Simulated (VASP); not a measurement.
These are MS2 meta-GGA, VASP's PBE PAW potentials (set 64) (plane waves; VASP) values and carry that method's errors.

VASP ran on this input.

**INCAR**
```
! general
SYSTEM =PbO
PREC   =Accurate
ENCUT  =520
LREAL  =F   ! projection in real space or not
LASPH  =T   ! aspherical one-centre terms

! electronic loop
EDIFF  =1E-6
NELM   =100
ALGO   =Normal   ! blocked Davidson
LMAXMIX=4
LMIXTAU=T

! smearing
ISMEAR =0
SIGMA  =0.05   ! width (eV)

! functional
METAGGA=MS2

! ions
IBRION =2
NSW    =60   ! most ionic steps
ISIF   =3   ! ions, shape and volume
EDIFFG =-0.02

! output
LWAVE  =F
LCHARG =F
```

**KPOINTS**
```
Automatic
0
G
  5 5 4
0 0 0
```

POSCAR:
```
PbO
1
    3.9897209458     0.0000000000     0.0000000000
    0.0000000000     3.9897209458     0.0000000000
    0.0000000000    -0.0000000000     5.0319030177
Pb O
2 2
Direct
  0.5000000000   0.0000000000   0.7642971501
  0.0000000000   0.5000000000   0.2357028499
  0.5000000000   0.5000000000   0.0000000000
  0.0000000000   0.0000000000   1.0000000000
```

POTCAR, in this order: Pb_d O (PBE.64 set). Program: vasp_std.

Output of the run:

**OSZICAR**
```
       N       E                     dE             d eps       ncg     rms          rms(c)
DAV:   1     0.447669883592E+03    0.44767E+03   -0.18355E+04   864   0.180E+03
DAV:   2     0.363874222131E+02   -0.41128E+03   -0.40425E+03   896   0.457E+02
DAV:   3    -0.210336588239E+02   -0.57421E+02   -0.55597E+02  1216   0.188E+02
DAV:   4    -0.227784992765E+02   -0.17448E+01   -0.17442E+01   952   0.361E+01
DAV:   5    -0.228279510975E+02   -0.49452E-01   -0.49439E-01  1232   0.599E+00    0.113E+01
DAV:   6     0.113647194169E+02    0.34193E+02   -0.83636E+01  1176   0.175E+02    0.565E+00
DAV:   7     0.134718214813E+02    0.21071E+01   -0.70694E+00  1008   0.336E+01    0.315E+00
DAV:   8     0.137707909180E+02    0.29897E+00   -0.69763E-01  1096   0.802E+00    0.203E+00
DAV:   9     0.124580395345E+02   -0.13128E+01   -0.35284E+00   984   0.209E+01    0.303E+00
DAV:  10     0.137994437235E+02    0.13414E+01   -0.13429E+00  1008   0.129E+01    0.145E+00
DAV:  11     0.137204607247E+02   -0.78983E-01   -0.19632E-01  1096   0.394E+00    0.921E-01
DAV:  12     0.138123796310E+02    0.91919E-01   -0.17895E-01   936   0.339E+00    0.411E-01
DAV:  13     0.138134201262E+02    0.10405E-02   -0.83494E-02  1176   0.294E+00    0.455E-01
DAV:  14     0.138136847234E+02    0.26460E-03   -0.37022E-03  1200   0.687E-01    0.292E-01
DAV:  15     0.138144279556E+02    0.74323E-03   -0.33298E-03  1312   0.389E-01    0.119E-01
DAV:  16     0.138156034730E+02    0.11755E-02   -0.16645E-03  1152   0.416E-01    0.380E-02
DAV:  17     0.138150121838E+02   -0.59129E-03   -0.11087E-03  1008   0.402E-01    0.973E-03
DAV:  18     0.138142447468E+02   -0.76744E-03   -0.12857E-04   984   0.124E-01    0.762E-03
DAV:  19     0.138142681732E+02    0.23426E-04   -0.98972E-06  1040   0.276E-02    0.434E-03
DAV:  20     0.138142466094E+02   -0.21564E-04   -0.17116E-05   944   0.386E-02    0.659E-03
DAV:  21     0.138142453879E+02   -0.12215E-05   -0.41118E-06   784   0.204E-02    0.261E-03
DAV:  22     0.138142458077E+02    0.41979E-06   -0.83940E-07   560   0.797E-03
   1 F= 0.13814246E+02 E0= 0.13814246E+02  d E =0.138142E+02
       N       E                     dE             d eps       ncg     rms          rms(c)
DAV:   1     0.137869239274E+02   -0.27321E-01   -0.12148E+00  1048   0.163E+01    0.105E+00
DAV:   2     0.138113225244E+02    0.24399E-01   -0.15048E-01  1192   0.423E+00    0.285E-01
DAV:   3     0.138140524797E+02    0.27300E-02   -0.87995E-03  1216   0.158E+00    0.115E-01
DAV:   4     0.138146326505E+02    0.58017E-03   -0.75326E-03  1168   0.142E+00    0.998E-02
DAV:   5     0.138142767740E+02   -0.35588E-03   -0.18493E-03  1296   0.505E-01    0.341E-02
DAV:   6     0.138147741311E+02    0.49736E-03   -0.68122E-04  1128   0.356E-01    0.499E-02
DAV:   7     0.138142815694E+02   -0.49256E-03   -0.54661E-04  1120   0.289E-01    0.135E-02
DAV:   8     0.138143307234E+02    0.49154E-04   -0.53419E-05   928   0.612E-02    0.783E-03
DAV:   9     0.138142683762E+02   -0.62347E-04   -0.51547E-05  1040   0.797E-02    0.207E-03
DAV:  10     0.138142681247E+02   -0.25150E-06   -0.41126E-06   968   0.157E-02
   2 F= 0.13814268E+02 E0= 0.13814268E+02  d E =0.223170E-04
       N       E                     dE             d eps       ncg     rms          rms(c)
DAV:   1     0.138067757218E+02   -0.74927E-02   -0.29289E-01  1048   0.787E+00    0.524E-01
DAV:   2     0.138128554333E+02    0.60797E-02   -0.37449E-02  1200   0.211E+00    0.140E-01
DAV:   3     0.138135311976E+02    0.67576E-03   -0.21386E-03  1216   0.774E-01    0.563E-02
DAV:   4     0.138136392427E+02    0.10805E-03   -0.18082E-03  1168   0.689E-01    0.494E-02
DAV:   5     0.138135691906E+02   -0.70052E-04   -0.42282E-04  1288   0.240E-01    0.177E-02
DAV:   6     0.138136487096E+02    0.79519E-04   -0.15161E-04  1136   0.169E-01    0.251E-02
DAV:   7     0.138135371750E+02   -0.11153E-03   -0.13262E-04  1144   0.143E-01    0.637E-03
DAV:   8     0.138135523010E+02    0.15126E-04   -0.13740E-05   952   0.321E-02    0.407E-03
DAV:   9     0.138135414249E+02   -0.10876E-04   -0.11471E-05  1040   0.377E-02    0.789E-04
DAV:  10     0.138135405776E+02   -0.84737E-06   -0.94555E-07   584   0.843E-03
   3 F= 0.13813541E+02 E0= 0.13813541E+02  d E =-.705230E-03
```

File OUTCAR:
```
------------------------ aborting loop because EDIFF is reached ----------------------------------------
  FORCE on cell =-STRESS in cart. coord.  units (eV):
  Direction    XX          YY          ZZ          XY          YZ          ZX
  --------------------------------------------------------------------------------------
  Total       -0.0183479     -0.0183479     -0.0154077      0.0000000     -0.0000000      0.0000000
  in kB       -0.3655107     -0.3655107     -0.3069385      0.0000000     -0.0000000      0.0000000
  external PRESSURE =      -0.3459866 kB  Pullay stress =       0.0000000 kB
  volume of cell :       80.43
      direct lattice vectors                 reciprocal lattice vectors
     3.995149979  0.000000000  0.000000000     0.250303494  0.000000000  0.000000000
     0.000000000  3.995149979  0.000000000     0.000000000  0.250303494  0.000000000
     0.000000000 -0.000000000  5.038828297     0.000000000  0.000000000  0.198458836
 POSITION                                       TOTAL-FORCE (eV/Angst)
 -----------------------------------------------------------------------------------
      1.99757     -0.00000      3.84881        -0.000000      0.000000     -0.000233
      0.00000      1.99757      1.19001         0.000000     -0.000000      0.000233
      1.99757      1.99757      0.00000         0.000000      0.000000      0.000000
      0.00000      0.00000      0.00000         0.000000     -0.000000      0.000000
 -----------------------------------------------------------------------------------
    total drift:                                0.000000      0.000000      0.000000
  FREE ENERGIE OF THE ION-ELECTRON SYSTEM (eV)
  ---------------------------------------------------
  free  energy   TOTEN  =        13.8135405776 eV

  energy  without entropy=       13.8135405776  energy(sigma->0) =       13.81354058

 reached required accuracy - stopping structural energy minimisation
```
(Selected blocks of OUTCAR.)

CONTCAR:
```
PbO
   1.00000000000000
     3.9951499792785414    0.0000000000000000    0.0000000000000000
     0.0000000000000000    3.9951499792785414    0.0000000000000000
     0.0000000000000000   -0.0000000000000000    5.0388282965744908
  Pb              O
     2     2
Direct
     0.5000000000000000    0.0000000000000000    0.7638310260340122
     0.0000000000000000    0.5000000000000000    0.2361689739659878
     0.5000000000000000    0.5000000000000000    0.0000000000000000
     0.0000000000000000    0.0000000000000000    0.0000000000000000
```

**OUTCAR**
```
 val. band max:        4.8652411179   @ k =   0.0000   0.0000   0.0000

 cond. band min:       6.4953891889   @ k =   0.4000   0.4000   0.0000


 Fermi energy:         5.1362628408

 k-point     1 :       0.0000    0.0000    0.0000
  band No.  band energies     occupation
      1     -14.6968      2.00000
      2     -13.9829      2.00000
      3     -11.2909      2.00000
      4     -11.2909      2.00000
      5     -11.2296      2.00000
      6     -11.2224      2.00000
      7     -11.1263      2.00000
      8     -11.0687      2.00000
      9     -11.0687      2.00000
     10     -11.0628      2.00000
     11     -11.0298      2.00000
     12     -10.1228      2.00000
     13      -2.2705      2.00000
     14      -1.8569      2.00000
     15       0.4944      2.00000
     16       0.4944      2.00000
     17       3.0561      2.00000
     18       3.1078      2.00000
     19       3.1078      2.00000
     20       4.8652      2.00000
     21       7.2294      0.00000
     22      10.3888      0.00000
     23      10.5130      0.00000
     24      10.5130      0.00000

 k-point     2 :       0.2000    0.0000    0.0000
  band No.  band energies     occupation
      1     -14.6066      2.00000
      2     -14.0307      2.00000
      3     -11.2726      2.00000
      4     -11.2702      2.00000
      5     -11.2075      2.00000
      6     -11.1950      2.00000
      7     -11.1407      2.00000
      8     -11.0781      2.00000
      9     -11.0752      2.00000
     10     -11.0456      2.00000
     11     -10.9859      2.00000
     12     -10.1930      2.00000
     13      -2.4225      2.00000
     14      -1.8720      2.00000
     15       0.6447      2.00000
     16       0.7309      2.00000
     17       2.4395      2.00000
     18       2.8411      2.00000
     19       2.9515      2.00000
     20       4.7937      2.00000
     21       8.1624      0.00000
     22       8.7730      0.00000
     23      10.5548      0.00000
     24      10.7277      0.00000
...
```

Unless said otherwise, spin-orbit coupling is left out, though it shifts the bands of the heavy elements here.

The compound is PbO in the litharge structure. This run relaxes it. The band edges printed are only those on the 5×5×4 mesh, which has no point at M (0.5, 0.5, 0). The conduction band can go lower between or beyond the mesh points, so the gap read from them is an upper bound and likely too wide. Symmetry was kept, so distortions that lower it aren't found. The start is the result of an earlier pass.
